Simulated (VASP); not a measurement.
Calculation: PBEsol GGA, VASP's PBE PAW potentials (set 64) (plane waves; VASP 6.6.1).

The input files of a VASP run:

**INCAR**
```
ALGO=Normal
EDIFF=1E-6
ENCUT=400
GGA=PS
ISIF=2
ISMEAR=0
LASPH=.True.
LCHARG=.False.
LREAL=.False.
LWAVE=.False.
NELM=100
PREC=Accurate
SIGMA=0.136
SYSTEM=O2
```

File POSCAR:
```
O2
1
    3.8490050000    -4.6687800000     0.0000000000
    3.8490050000     4.6687800000     0.0000000000
   -2.3675570000     0.0000000000     4.1200200000
O
8
Direct
  0.9980500000   0.2866100000   0.6049400000
  0.0019500000   0.7133900000   0.3950600000
  0.7133900000   0.0019500000   0.8950600000
  0.2866100000   0.9980500000   0.1049400000
  0.1791600000   0.4040000000   0.8617000000
  0.8208400000   0.5960000000   0.1383000000
  0.5960000000   0.8208400000   0.6383000000
  0.4040000000   0.1791600000   0.3617000000
```

### KPOINTS
```
Automatic mesh
0
G
4 4 6
```

POTCAR, in this order: O (PBE.64 set). Program: vasp_std.

At this cut-off the stress carries a Pulay error, which pulls relaxed volumes low. The run is not spin-polarised, so the O2 molecules are held without the moments of their triplet ground state.

Q: Estimate the energy per atom (σ→0), pressure, largest force, band gap (on the k-mesh).

A: 
```yaml
energy per atom (σ→0): -4.684 eV/atom
band gap (on the k-mesh): none (metal, semimetal or under 0.01 eV)
pressure: -6.81 GPa
largest_force: 0.390 eV/Å
```

### OSZICAR
```
...
DAV:   9    -0.376416737847E+02   -0.44246E-02   -0.15900E-02  2192   0.884E-01    0.199E-01
DAV:  10    -0.376417684254E+02   -0.94641E-04   -0.13807E-03  2308   0.320E-01    0.604E-02
DAV:  11    -0.376418007720E+02   -0.32347E-04   -0.26067E-04  2269   0.102E-01    0.275E-02
DAV:  12    -0.376418189969E+02   -0.18225E-04   -0.31486E-05  2375   0.368E-02    0.107E-02
DAV:  13    -0.376418258017E+02   -0.68048E-05   -0.36313E-06  1921   0.144E-02    0.449E-03
DAV:  14    -0.376418268632E+02   -0.10615E-05   -0.11040E-06  1401   0.700E-03    0.237E-03
DAV:  15    -0.376418269971E+02   -0.13392E-06   -0.52035E-07  1416   0.427E-03
   1 F= -.37641827E+02 E0= -.37468077E+02  d E =-.347500E+00
```

The structure comes from a computed database's O2 entry; how it stands against other phases isn't given here. The cell was not relaxed at this level. The missing gap belongs to the non-magnetic state that was run, in which the molecules' π* bands are half filled; real solid O2 at low pressure is a magnetic insulator. The energy and forces are also those of the non-magnetic state.
